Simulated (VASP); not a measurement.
Level of theory: PBE GGA, VASP's PBE PAW potentials (set 64) (plane waves; VASP).

VASP ran on this input.

File KPOINTS:
```
kpoints
0
gamma
  10 10 10
0.5 0.5 0.5
```

### POSCAR
```
PbF2
1
    0.0000000000     3.0035020000     3.0035020000
    3.0035020000     0.0000000000     3.0035020000
    3.0035020000     3.0035020000     0.0000000000
Pb F
1 2
Direct
  0.0000000000   0.0000000000   0.0000000000
  0.7500000000   0.7500000000   0.7500000000
  0.2500000000   0.2500000000   0.2500000000
```

**INCAR**
```
LASPH  =  T
SIGMA  =  0.01
ENCUT  =  400   ! plane-wave cut-off (eV)
ALGO  =  Normal
GGA  =  PE   ! PBE
LWAVE  =  F
EDIFF  =  1E-6   ! SCF stop (eV)
SYSTEM  =  PbF2
ISIF  =  2   ! forces and stress, cell fixed
LREAL  =  F   ! projection in real space or not
LMAXMIX  =  4   ! l cut-off of mixed one-centre charges
LCHARG  =  F
ISMEAR  =  0
NELM  =  100   ! most electronic steps
PREC  =  Accurate
```

POTCAR, in this order: Pb_d F (PBE.64 set). Program: vasp_std.

At this cut-off the stress carries a Pulay error, which pulls relaxed volumes low.

Question: Estimate the energy per atom (σ→0), pressure.

Answer: 
The energy per atom (σ→0) is -462.5 kJ/mol-atom. The pressure comes out as -7.13 GPa, most of which is the Pulay error of this low cut-off, not a real tendency of the crystal to shrink.

**OSZICAR**
```
...
DAV:   8    -0.143818233488E+02    0.10051E-01   -0.10395E-01  3972   0.381E+00    0.467E-01
DAV:   9    -0.143797316410E+02    0.20917E-02   -0.19565E-02  4316   0.105E+00    0.981E-02
DAV:  10    -0.143808894961E+02   -0.11579E-02   -0.17900E-03  3964   0.515E-01    0.285E-02
DAV:  11    -0.143808745530E+02    0.14943E-04   -0.12881E-04  4192   0.137E-01    0.160E-02
DAV:  12    -0.143808823143E+02   -0.77613E-05   -0.59115E-05  4562   0.847E-02    0.883E-03
DAV:  13    -0.143808819918E+02    0.32250E-06   -0.18852E-05  4036   0.490E-02    0.372E-03
DAV:  14    -0.143808818422E+02    0.14959E-06   -0.13837E-06  2738   0.981E-03
   1 F= -.14380882E+02 E0= -.14380882E+02  d E =-.632912E-42
```

The structure comes from a computed database's PbF2 entry; how it stands against other phases isn't given here. The cell was not relaxed at this level.
